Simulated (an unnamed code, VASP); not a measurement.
# Cross-check of TePtS between VASP and the unnamed code

One calculation is typed for both programs; each brings its own data sets. How far apart do they land? The cell is taken from a series of runs on this material, whose earlier steps may have relaxed, scaled, displaced or heated it; both programs get it as it stands.

Method: plane waves, with VASP 6.6.1 beside it; PBE, in the unnamed code.

**1. Starting point**

The cell holds 3 atoms: 1 Pt, 1 S and 1 Te. Cell: a = 3.811 Å, b = 3.868 Å, c = 30.000 Å, α = 90.0°, β = 90.0°, γ = 119.5°. Vacuum lies along c.

Coordinates:

```
Pt S Te
1.0
     3.81070    0.00000    0.00000
    -1.90535    3.36616    0.00000
     0.00000    0.00000   30.00000
Pt S Te
1 1 1
Direct
  0.99942 0.99883 0.33486
  0.33188 0.66376 0.37390
  0.66870 0.33740 0.28790
```

**2. VASP: zone-centre phonons, PBE, pair 1**

Second derivatives magnify differences that forces hide, and they need a tight electronic threshold.

Lines of VASP's logs that name or quote its potential files are left out.

The input, INCAR:

```
SYSTEM = TePtS
PREC = Accurate
ENCUT = 500
EDIFF = 1E-08
NELM = 120
ISMEAR = 0
SIGMA = 0.01
LREAL = .FALSE.
ALGO = Normal
GGA = PE
NBANDS = 17
LASPH = .TRUE.
LORBIT = 11
LWAVE = .FALSE.
LCHARG = .FALSE.
ISIF = 2
IBRION = 8
GGA_COMPAT = .FALSE.
EFERMI = MIDGAP
NELMDL = -8
KPAR = 2
```

The input, POSCAR:

```
TePtS
1.0
    3.8106982977      0.0000000000      0.0000000000
   -1.9053491489      3.3661647626      0.0000000000
    0.0000000000      0.0000000000     30.0000000000
Pt S Te
1 1 1
Direct
    0.9994163895      0.9988327790      0.3348588351
    0.3318823161      0.6637646322      0.3739041192
    0.6687012944      0.3374025888      0.2879037124
```

The input, KPOINTS:

```
Automatic mesh
0
Gamma
9 9 1
0 0 0
```

The projector-augmented-wave data sets are Pt, S and Te (PBE family, release 64).

Launch:

```
$ mpirun -np 2 vasp_std
```

Numbers of over 12 decimals in the logs are rounded to 6 here.

Output:

```text
[banner, memory and clock lines left out]
running    2 mpi-ranks, on    1 nodes
 distrk:  each k-point on    1 cores,    2 groups
 distr:  one band on    1 cores,    1 groups

 POSCAR found type information on POSCAR PtS Te
 POSCAR found :  3 types and       3 ions
 LDA part: xc-table for (Slater+PW92), standard interpolation
 POSCAR, INCAR and KPOINTS ok, starting setup
 FFT: planning ... GRIDC
 FFT: planning ... GRID_SOFT
 FFT: planning ... GRID
 WAVECAR not read
 entering main loop
       N       E                     dE             d eps       ncg     rms          rms(c)
DAV:   1     0.166351084468E+03    0.16635E+03   -0.63537E+03   850   0.855E+02
DAV:   2     0.469418911335E+01   -0.16166E+03   -0.15375E+03  1463   0.152E+02
DAV:   3    -0.148734460707E+02   -0.19568E+02   -0.19374E+02  1072   0.666E+01
DAV:   4    -0.152313566130E+02   -0.35791E+00   -0.35714E+00  1136   0.110E+01
DAV:   5    -0.152405528211E+02   -0.91962E-02   -0.91946E-02  1337   0.171E+00
DAV:   6    -0.152406541256E+02   -0.10130E-03   -0.10130E-03  1200   0.143E-01
DAV:   7    -0.152406558459E+02   -0.17203E-05   -0.17203E-05  1343   0.197E-02
DAV:   8    -0.152406558669E+02   -0.21068E-07   -0.21043E-07  1192   0.190E-03    0.130E+01
DAV:   9    -0.143846567359E+02    0.85600E+00   -0.55131E+00  1169   0.214E+01    0.874E+00
DAV:  10    -0.142511292662E+02    0.13353E+00   -0.16945E+00  1048   0.114E+01    0.350E+00
DAV:  11    -0.141943014654E+02    0.56828E-01   -0.16969E-01  1159   0.357E+00    0.779E-01
DAV:  12    -0.141908388565E+02    0.34626E-02   -0.32378E-02  1215   0.139E+00    0.379E-01
DAV:  13    -0.141910333223E+02   -0.19447E-03   -0.27264E-03  1170   0.405E-01    0.157E-01
DAV:  14    -0.141911948031E+02   -0.16148E-03   -0.72943E-04  1157   0.232E-01    0.591E-02
[...]
DAV:  24    -0.141915564881E+02   -0.17564E-05   -0.38846E-08   983   0.564E-04    0.759E-04
DAV:  25    -0.141915577182E+02   -0.12301E-05   -0.20058E-08   923   0.418E-04    0.492E-04
DAV:  26    -0.141915585045E+02   -0.78624E-06   -0.10398E-08   937   0.420E-04    0.250E-04
DAV:  27    -0.141915588326E+02   -0.32810E-06   -0.14382E-09   916   0.167E-04    0.130E-04
DAV:  28    -0.141915589829E+02   -0.15033E-06   -0.14502E-09   886   0.117E-04    0.167E-04
DAV:  29    -0.141915590205E+02   -0.37639E-07    0.24686E-11   920   0.800E-05    0.736E-05
DAV:  30    -0.141915590645E+02   -0.43970E-07   -0.59196E-11   734   0.649E-05    0.378E-05
DAV:  31    -0.141915590706E+02   -0.61209E-08    0.26920E-10   980   0.303E-05
   1 F= -.14191559E+02 E0= -.14191559E+02  d E =0.000000E+00
 Linear response reoptimize wavefunctions to high precision
DAV:   1    -0.141915590796E+02   -0.89522E-08    0.26162E-10   719   0.153E-05
DAV:   2    -0.141915590795E+02    0.70941E-10    0.29085E-10  1043   0.415E-06
 Linear response DOF=           9
 Linear response progress:
  Degree of freedom:   1/  9
       N       E                     dE             d eps       ncg     rms          rms(c)
RMM:   1    -0.254025874172E+00   -0.25403E+00   -0.25359E-01  2573   0.335E+00
RMM:   2    -0.248157155044E+00    0.58687E-02   -0.73101E-03  2145   0.522E-01    0.210E-01
RMM:   3    -0.248061397246E+00    0.95758E-04   -0.40885E-04  2132   0.129E-01    0.129E-01
RMM:   4    -0.248654145477E+00   -0.59275E-03   -0.70308E-04  2225   0.150E-01    0.224E-02
RMM:   5    -0.248600805195E+00    0.53340E-04   -0.44553E-05  2239   0.417E-02    0.101E-02
RMM:   6    -0.248597088183E+00    0.37170E-05   -0.99921E-06  2331   0.174E-02    0.230E-03
RMM:   7    -0.248586145391E+00    0.10943E-04   -0.15924E-06  2428   0.729E-03    0.146E-03
RMM:   8    -0.248576404653E+00    0.97407E-05   -0.17012E-07  2366   0.222E-03    0.311E-04
RMM:   9    -0.248573854180E+00    0.25505E-05    0.69332E-09  2490   0.841E-04    0.233E-04
RMM:  10    -0.248574913590E+00   -0.10594E-05    0.15862E-07  2462   0.560E-04    0.431E-05
RMM:  11    -0.248575054675E+00   -0.14108E-06    0.35103E-07  2460   0.143E-04    0.159E-05
RMM:  12    -0.248575134111E+00   -0.79436E-07    0.43903E-08  2523   0.470E-05    0.615E-06
[...]
RMM:  19    -0.283794485997E+00    0.57918E-08    0.16090E-08  1558   0.291E-05    0.870E-07
 first order change of Fermi-energy   0.67981E-01
 force on displaced ion       1 direction 3 :  -0.000   0.137 -14.619
 Linear response progress:
  Degree of freedom:   4/  9
       N       E                     dE             d eps       ncg     rms          rms(c)
RMM:   1    -0.101020602444E+00   -0.10102E+00    0.24946E-02  3362   0.200E+00
RMM:   2    -0.993058320329E-01    0.17148E-02   -0.27810E-03  2297   0.315E-01    0.139E-01
RMM:   3    -0.993672814516E-01   -0.61449E-04   -0.12205E-04  2261   0.694E-02    0.739E-02
RMM:   4    -0.995128965506E-01   -0.14562E-03   -0.39995E-05  2332   0.371E-02    0.116E-02
RMM:   5    -0.995122248700E-01    0.67168E-06   -0.19802E-06  2442   0.868E-03    0.456E-03
RMM:   6    -0.994958122685E-01    0.16413E-04   -0.50286E-07  2447   0.344E-03    0.116E-03
RMM:   7    -0.995009818737E-01   -0.51696E-05   -0.44604E-08  2459   0.109E-03    0.454E-04
RMM:   8    -0.995019614528E-01   -0.97958E-06   -0.15641E-08  2499   0.395E-04    0.179E-04
RMM:   9    -0.995019144818E-01    0.46971E-07    0.15251E-08  2547   0.140E-04    0.578E-05
[...]
RMM:   2    -0.134024202772E+00    0.19525E-02   -0.25198E-03  1403   0.299E-01    0.196E-01
RMM:   3    -0.133885561954E+00    0.13864E-03   -0.20671E-04  1418   0.751E-02    0.120E-01
RMM:   4    -0.133868348260E+00    0.17214E-04   -0.67274E-05  1476   0.509E-02    0.196E-02
RMM:   5    -0.133896240971E+00   -0.27893E-04   -0.24101E-05  1494   0.281E-02    0.114E-02
RMM:   6    -0.133904280474E+00   -0.80395E-05   -0.17839E-06  1459   0.738E-03    0.431E-03
RMM:   7    -0.133910534628E+00   -0.62542E-05   -0.35684E-07  1517   0.313E-03    0.111E-03
RMM:   8    -0.133907650148E+00    0.28845E-05   -0.46925E-08  1512   0.107E-03    0.554E-04
RMM:   9    -0.133908016379E+00   -0.36623E-06   -0.17759E-08  1537   0.511E-04    0.210E-04
RMM:  10    -0.133909098754E+00   -0.10824E-05   -0.20249E-08  1534   0.205E-04    0.110E-04
RMM:  11    -0.133910425341E+00   -0.13266E-05    0.93082E-08  1517   0.193E-04    0.471E-05
RMM:  12    -0.133910854533E+00   -0.42919E-06    0.36312E-07  1577   0.168E-04    0.381E-05
RMM:  13    -0.133911691993E+00   -0.83746E-06   -0.59844E-07  1591   0.190E-04    0.196E-05
RMM:  14    -0.133911891761E+00   -0.19977E-06    0.33642E-08  1630   0.106E-04    0.229E-05
RMM:  15    -0.133911933883E+00   -0.42122E-07   -0.59430E-08  1599   0.575E-05    0.670E-06
RMM:  16    -0.133911913215E+00    0.20668E-07   -0.16363E-07  1657   0.697E-05    0.547E-06
RMM:  17    -0.133911922295E+00   -0.90800E-08   -0.15226E-07  1613   0.519E-05    0.234E-06
RMM:  18    -0.133911935501E+00   -0.13206E-07   -0.31581E-08  1636   0.515E-05    0.279E-06
RMM:  19    -0.133911935210E+00    0.29104E-09   -0.20413E-08  1577   0.445E-05    0.162E-06
 first order change of Fermi-energy  -0.61614E+00
 force on displaced ion       2 direction 3 :  -0.000   0.065  -8.221
 Linear response progress:
  Degree of freedom:   7/  9
       N       E                     dE             d eps       ncg     rms          rms(c)
RMM:   1    -0.405912931640E-01   -0.40591E-01    0.29880E-02  3436   0.104E+00
RMM:   2    -0.403454818339E-01    0.24581E-03   -0.18122E-03  2335   0.217E-01    0.894E-02
RMM:   3    -0.402889492375E-01    0.56533E-04   -0.83920E-05  2280   0.545E-02    0.573E-02
RMM:   4    -0.402389207195E-01    0.50029E-04   -0.27268E-05  2372   0.328E-02    0.709E-03
RMM:   5    -0.402304323197E-01    0.84884E-05   -0.11866E-06  2471   0.683E-03    0.394E-03
RMM:   6    -0.402234679437E-01    0.69644E-05   -0.29380E-07  2435   0.301E-03    0.108E-03
RMM:   7    -0.402230140004E-01    0.45394E-06   -0.20561E-08  2485   0.764E-04    0.574E-04
RMM:   8    -0.402229007958E-01    0.11320E-06   -0.52924E-09  2497   0.323E-04    0.252E-04
RMM:   9    -0.402228377682E-01    0.63028E-07    0.19062E-08  2510   0.127E-04    0.959E-05
RMM:  10    -0.402228238642E-01    0.13904E-07   -0.26478E-08  2501   0.764E-05    0.158E-05
RMM:  11    -0.402228381692E-01   -0.14305E-07   -0.19620E-08  2588   0.294E-05    0.486E-06
RMM:  12    -0.402228476215E-01   -0.94523E-08   -0.78302E-09  2538   0.180E-05    0.291E-06
 first order change of Fermi-energy  -0.59471E-03
 force on displaced ion       3 direction 1 :  -8.364  -0.001   0.001
 Linear response progress:
  Degree of freedom:   8/  9
       N       E                     dE             d eps       ncg     rms          rms(c)
RMM:   1    -0.410586699820E-01   -0.41059E-01    0.30619E-02  2103   0.105E+00
RMM:   2    -0.407320838916E-01    0.32659E-03   -0.18439E-03  1439   0.219E-01    0.912E-02
RMM:   3    -0.406771977442E-01    0.54886E-04   -0.88709E-05  1395   0.557E-02    0.587E-02
RMM:   4    -0.406304072481E-01    0.46790E-04   -0.27903E-05  1440   0.333E-02    0.786E-03
RMM:   5    -0.406216551632E-01    0.87521E-05   -0.13289E-06  1527   0.760E-03    0.430E-03
RMM:   6    -0.406171661879E-01    0.44890E-05   -0.40881E-07  1509   0.288E-03    0.243E-03
RMM:   7    -0.406138546451E-01    0.33115E-05   -0.29615E-08  1510   0.161E-03    0.793E-04
RMM:   8    -0.406138727275E-01   -0.18082E-07   -0.70295E-09  1536   0.606E-04    0.325E-04
RMM:   9    -0.406137697231E-01    0.10300E-06    0.35135E-09  1546   0.210E-04    0.101E-04
RMM:  10    -0.406137328545E-01    0.36869E-07    0.25394E-08  1552   0.803E-05    0.408E-05
RMM:  11    -0.406137377663E-01   -0.49119E-08    0.43387E-08  1537   0.532E-05    0.771E-06
 first order change of Fermi-energy   0.10744E+00
 force on displaced ion       3 direction 2 :   0.000  -8.285   0.077
 Linear response progress:
  Degree of freedom:   9/  9
       N       E                     dE             d eps       ncg     rms          rms(c)
RMM:   1    -0.777635933609E-01   -0.77764E-01    0.26170E-02  1986   0.103E+00
RMM:   2    -0.769194317186E-01    0.84416E-03   -0.13981E-03  1394   0.211E-01    0.140E-01
RMM:   3    -0.767191405027E-01    0.20029E-03   -0.13956E-04  1440   0.624E-02    0.961E-02
RMM:   4    -0.765958718525E-01    0.12327E-03   -0.12220E-04  1544   0.543E-02    0.268E-02
RMM:   5    -0.765906838718E-01    0.51880E-05   -0.29311E-05  1519   0.252E-02    0.135E-02
RMM:   6    -0.766083878117E-01   -0.17704E-04   -0.40619E-06  1526   0.958E-03    0.579E-03
RMM:   7    -0.766138725175E-01   -0.54847E-05   -0.24055E-07  1535   0.273E-03    0.185E-03
RMM:   8    -0.766144859366E-01   -0.61342E-06   -0.15242E-07  1536   0.193E-03    0.125E-03
RMM:   9    -0.766172428761E-01   -0.27569E-05   -0.26914E-08  1547   0.618E-04    0.695E-04
RMM:  10    -0.766209410135E-01   -0.36981E-05   -0.43675E-08  1525   0.613E-04    0.226E-04
RMM:  11    -0.766244260870E-01   -0.34851E-05    0.21124E-08  1571   0.595E-04    0.241E-04
RMM:  12    -0.766255535672E-01   -0.11275E-05    0.38384E-07  1619   0.350E-04    0.975E-05
RMM:  13    -0.766257792149E-01   -0.22565E-06   -0.56258E-08  1613   0.152E-04    0.618E-05
RMM:  14    -0.766258738816E-01   -0.94667E-07   -0.39883E-07  1635   0.122E-04    0.346E-05
RMM:  15    -0.766258701789E-01    0.37027E-08   -0.21569E-07  1706   0.159E-04    0.313E-05
RMM:  16    -0.766259115715E-01   -0.41393E-07   -0.85732E-08  1616   0.507E-05    0.241E-05
RMM:  17    -0.766259625527E-01   -0.50981E-07   -0.39309E-08  1712   0.770E-05    0.445E-06
RMM:  18    -0.766259757760E-01   -0.13223E-07   -0.24582E-08  1627   0.388E-05    0.356E-06
RMM:  19    -0.766259938218E-01   -0.18046E-07    0.12562E-08  1669   0.407E-05    0.371E-06
RMM:  20    -0.766260012479E-01   -0.74261E-08    0.19983E-08  1565   0.280E-05    0.161E-06
 first order change of Fermi-energy   0.54815E+00
 force on displaced ion       3 direction 3 :  -0.000   0.076  -9.489
 Linear response finished
```

Parts of OUTCAR (step 2):

```text
ion  position               nearest neighbor table
   1  0.999  0.999  0.335-   2 2.50   2 2.50   2 2.53   3 2.63   3 2.63   3 2.63
   2  0.332  0.664  0.374-   1 2.50   1 2.50   1 2.53
   3  0.669  0.337  0.288-   1 2.63   1 2.63   1 2.63

  LATTYP: Found a base centered orthorhombic cell.
 ALAT       =     3.8106982977
 B/A-ratio  =     1.7666918237
 C/A-ratio  =     7.8725728610

 Subroutine GETGRP returns: Found  2 space group operations
 (whereof  2 operations were pure point group operations)

The static configuration has the point symmetry C_1h.

 Found     25 irreducible k-points:

   k-points           NKPTS =     25   k-points in BZ     NKDIM =     25   number of bands    NBANDS=     17

   dimension x,y,z NGX =    28 NGY =   28 NGZ =  224
   dimension x,y,z NGXF=    56 NGYF=   56 NGZF=  448

   ENCUT  =  500.0 eV  36.75 Ry    6.06 a.u.   6.95  7.05 54.70*2*pi/ulx,y,z

   NELECT =      22.0000    total number of electrons

 k-points in reciprocal lattice and weights: Automatic mesh
   0.00000000  0.00000000  0.00000000       0.012
   0.11111111  0.00000000  0.00000000       0.049
   0.22222222  0.00000000  0.00000000       0.049
   0.33333333  0.00000000  0.00000000       0.049
   0.44444444  0.00000000  0.00000000       0.049
   0.00000000  0.11111111  0.00000000       0.025
   0.11111111  0.11111111  0.00000000       0.049
   0.22222222  0.11111111  0.00000000       0.049
   0.33333333  0.11111111  0.00000000       0.049
[...]
0.00000000  0.44444444  0.00000000       0.025
   0.11111111  0.44444444  0.00000000       0.025

 average (electrostatic) potential at core
       1 -77.6565       2 -94.6893       3 -97.9267

  Total       -0.3875063     -1.1360526     -0.0957941      0.0000000      0.0023493     -0.0000000
  in kB       -1.6133482     -4.7298551     -0.3988302      0.0000000      0.0097813     -0.0000000
  external PRESSURE =      -2.2473445 kB  Pullay stress =       0.0000000 kB

  energy-cutoff  :      500.00
  volume of cell :      384.82
      direct lattice vectors                 reciprocal lattice vectors
     3.810698298  0.000000000  0.000000000     0.262419095  0.148536995  0.000000000
    -1.905349149  3.366164763  0.000000000     0.000000000  0.297073991  0.000000000
     0.000000000  0.000000000 30.000000000     0.000000000  0.000000000  0.033333333

 POSITION                                       TOTAL-FORCE (eV/Angst)
 -----------------------------------------------------------------------------------
      1.90535      3.36224     10.04577         0.000000     -0.000223      0.001063
     -0.00000      2.23434     11.21712        -0.000000      0.000958     -0.028048
      1.90535      1.13575      8.63711         0.000000     -0.000735      0.026985
 -----------------------------------------------------------------------------------
    total drift:                               -0.000000      0.000266     -0.000176

 Eigenvectors and eigenvalues of the dynamical matrix
 ----------------------------------------------------

   1 f  =    8.414547 THz    52.870156 2PiTHz  280.679063 cm-1    34.799753 meV
             X         Y         Z           dx          dy          dz
      1.905349  3.362236 10.045765     0.000000   -0.009152    0.361589
     -0.000000  2.234341 11.217124    -0.000000    0.021969   -0.931821
      1.905349  1.135753  8.637111    -0.000000    0.000383    0.019940

   2 f  =    7.115556 THz    44.708358 2PiTHz  237.349406 cm-1    29.427563 meV
             X         Y         Z           dx          dy          dz
      1.905349  3.362236 10.045765     0.415061   -0.000000   -0.000000
     -0.000000  2.234341 11.217124    -0.907926    0.000000    0.000000
      1.905349  1.135753  8.637111    -0.058266    0.000000   -0.000000

   3 f  =    6.827307 THz    42.897235 2PiTHz  227.734449 cm-1    28.235460 meV
             X         Y         Z           dx          dy          dz
      1.905349  3.362236 10.045765     0.000000    0.422826    0.003851
     -0.000000  2.234341 11.217124    -0.000000   -0.903169   -0.023826
      1.905349  1.135753  8.637111    -0.000000   -0.069778    0.007228

   4 f  =    5.326426 THz    33.466920 2PiTHz  177.670436 cm-1    22.028317 meV
             X         Y         Z           dx          dy          dz
      1.905349  3.362236 10.045765     0.000000   -0.026063    0.564229
     -0.000000  2.234341 11.217124     0.000000   -0.024962    0.201544
      1.905349  1.135753  8.637111    -0.000000    0.044772   -0.798573

   5 f  =    4.989841 THz    31.352097 2PiTHz  166.443187 cm-1    20.636316 meV
             X         Y         Z           dx          dy          dz
      1.905349  3.362236 10.045765    -0.527309    0.000000    0.000000
     -0.000000  2.234341 11.217124    -0.292261    0.000000    0.000000
      1.905349  1.135753  8.637111     0.797828   -0.000000   -0.000000

   6 f  =    4.960214 THz    31.165943 2PiTHz  165.454927 cm-1    20.513787 meV
             X         Y         Z           dx          dy          dz
      1.905349  3.362236 10.045765    -0.000000   -0.520217   -0.031565
     -0.000000  2.234341 11.217124    -0.000000   -0.304461   -0.013016
      1.905349  1.135753  8.637111     0.000000    0.795889    0.045529

   7 f/i=    0.000607 THz     0.003816 2PiTHz    0.020257 cm-1     0.002512 meV
             X         Y         Z           dx          dy          dz
      1.905349  3.362236 10.045765    -0.000000   -0.039659    0.740485
     -0.000000  2.234341 11.217124    -0.000000   -0.016058    0.300156
      1.905349  1.135753  8.637111    -0.000000   -0.032051    0.598941

   8 f/i=    0.001192 THz     0.007490 2PiTHz    0.039763 cm-1     0.004930 meV
             X         Y         Z           dx          dy          dz
      1.905349  3.362236 10.045765    -0.000000   -0.740444   -0.039615
     -0.000000  2.234341 11.217124    -0.000000   -0.300376   -0.016114
      1.905349  1.135753  8.637111    -0.000000   -0.598882   -0.032078

   9 f/i=    0.002208 THz     0.013873 2PiTHz    0.073648 cm-1     0.009131 meV
             X         Y         Z           dx          dy          dz
      1.905349  3.362236 10.045765     0.741397   -0.000000   -0.000000
     -0.000000  2.234341 11.217124     0.300423   -0.000000   -0.000000
      1.905349  1.135753  8.637111     0.600063   -0.000000   -0.000000

 ELASTIC MODULI CONTR FROM IONIC RELAXATION (kBar)
 Direction    XX          YY          ZZ          XY          YZ          ZX
 --------------------------------------------------------------------------------
 XX        -138.2790    -77.0785   -124.5847      0.0000     59.0695     -0.0000
 YY         -77.0785   -130.0543   -122.6141      0.0000    -49.2481      0.0000
 ZZ        -124.5847   -122.6141   -146.8175      0.0000      1.0584     -0.0000
 XY           0.0000      0.0000      0.0000    -33.8482      0.0000     56.4578
 YZ          59.0695    -49.2481      1.0584      0.0000   -115.1121      0.0000
 ZX          -0.0000      0.0000     -0.0000     56.4578      0.0000   -100.6292
 --------------------------------------------------------------------------------
```

(Part 1 of 2 ends here.)

[Lines on the potential files, build, host, timing and source positions are cut from VASP's logs without a mark.]

[Logs are printed without paths, hosts, clocks, repeated set-up lines and the standing remarks that a program may print on its own settings, such as how far it seeks lower states.]

[Hosts, paths, dates, database ids (printed as entryN), source tags and the programs' standing remarks are cut or masked in the printed files.]

[VASP runs that did not converge can be left out without a line of their own.]
